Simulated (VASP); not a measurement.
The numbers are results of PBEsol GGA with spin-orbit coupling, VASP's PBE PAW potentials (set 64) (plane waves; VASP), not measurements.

Input for VASP

### KPOINTS
```
kpoints
0
gamma
 7 7 7
```

### KPOINTS_OPT
```
k-points along high-symmetry lines
8
Line-mode
Reciprocal
  0.000000   0.000000   0.000000 ! GAMMA
  0.500000   0.000000   0.500000 ! X

  0.500000   0.000000   0.500000 ! X
  0.625000   0.250000   0.625000 ! U

  0.375000   0.375000   0.750000 ! K
  0.000000   0.000000   0.000000 ! GAMMA

  0.000000   0.000000   0.000000 ! GAMMA
  0.500000   0.500000   0.500000 ! L

  0.500000   0.500000   0.500000 ! L
  0.500000   0.250000   0.750000 ! W

  0.500000   0.250000   0.750000 ! W
  0.500000   0.000000   0.500000 ! X
```

**INCAR**
```
# general
SYSTEM     = PbSe
PREC       = Accurate
ENCUT      = 400   # plane-wave cut-off (eV)
LREAL      = .False.
LASPH      = .True.   # aspherical one-centre terms

# electronic loop
EDIFF      = 1E-6   # SCF stop (eV)
NELM       = 100   # most electronic steps
ALGO       = Normal
LMAXMIX    = 4

# smearing
ISMEAR     = 0   # Gaussian
SIGMA      = 0.05

# functional
GGA        = PS   # PBEsol
GGA_COMPAT = .False.

# spin
MAGMOM     = 6*0
LSORBIT    = .True.

# output
LWAVE      = .False.
LCHARG     = .False.
```

POSCAR:
```
PbSe
1
    0.0000000000     3.0499386908     3.0499386908
    3.0499386908     0.0000000000     3.0499386908
    3.0499386908     3.0499386908     0.0000000000
Pb Se
1 1
Direct
  0.0000000000   0.0000000000   0.0000000000
  0.5000000000   0.5000000000   0.5000000000
```

POTCAR, in this order: Pb_d Se (PBE.64 set). Program: vasp_ncl.

Task: What does the run give for the energy per atom (σ→0), band gap (over mesh and band path)?

Result: 
```json
{
  "energy per atom (σ→0)": "-4.674 eV/atom",
  "band gap (over mesh and band path)": "0.21 eV"
}
```

**OSZICAR**
```
...
DAV:  10    -0.934792736599E+01    0.16947E-03   -0.97407E-04  1528   0.378E-01    0.311E-02
DAV:  11    -0.934794655740E+01   -0.19191E-04   -0.11893E-04  1228   0.812E-02    0.990E-03
DAV:  12    -0.934794811134E+01   -0.15539E-05   -0.83612E-06  1504   0.381E-02    0.404E-03
DAV:  13    -0.934794798057E+01    0.13077E-06   -0.25535E-07   684   0.813E-03
   1 F= -.93479480E+01 E0= -.93479480E+01  d E =-.881757E-16  mag=    -0.0000     0.0000    -0.0000
       N       E                     dE             ncg
       N       E                     dE             ncg
       N       E                     dE             ncg
```

The compound is PbSe in the rock salt structure. It was relaxed first.
